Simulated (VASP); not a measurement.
VASP runs on YN (space group Fm-3m) share one base input (PBE GGA, plane waves, VASP's PBE PAW potentials (set 64)) and change the settings named in each case.

File POSCAR:
```
YN
1
    0.0000000000     2.4916960000     2.4916960000
    2.4916960000     0.0000000000     2.4916960000
    2.4916960000     2.4916960000     0.0000000000
Y N
1 1
Direct
  0.0000000000   0.0000000000   0.0000000000
  0.5000000000   0.5000000000   0.5000000000
```

### INCAR
```
SYSTEM  =  YN
PREC  =  Accurate; ENCUT  =  400; LREAL  =  .False.
LASPH  =  .True.
EDIFF  =  1E-6; NELM  =  100; ALGO  =  Normal
LMAXMIX  =  4
ISMEAR  =  0; SIGMA  =  0.272
GGA  =  PE
ISIF  =  2
LWAVE  =  .False.; LCHARG  =  .False.
```

KPOINTS:
```
K-points
0
G
6 6 6
0 0 0
```

POTCAR, in this order: Y_sv N (PBE.64 set). Program: vasp_std.

```tsv
change	E(σ→0) (eV/atom)	pressure (GPa)	−TS (eV)
base run	-9.0976	-9.07	-0.0036
GGA removed, POTCAR Y_sv N (LDA.64 set)	-9.8689	-16.82	-0.0044
GGA_COMPAT = .FALSE., LNONCOLLINEAR = .TRUE., LSORBIT = .TRUE., MAGMOM = 0.0 0.0 0.0 0.0 0.0 0.0, program vasp_ncl	-9.1211	-9.07	-0.0036
KPOINTS 3×3×3 Γ-centred mesh	-9.0027	-7.83	-0.0122
```
 Energies of different potentials or functionals have different zeros.  At 400 eV the pressure can carry a Pulay error.

Left out are runs that ran out of time, are held back, or changed the cell or the kind of run, fixed moments of cells without a moment, rows past the twelfth, gaps on odd meshes, pressures of charged cells and columns that move by less than the noise.

The structure comes from a computed database's YN entry; how it stands against other phases isn't given here. The cell was not relaxed at this level, its lattice was scaled by up to 2.5 %.
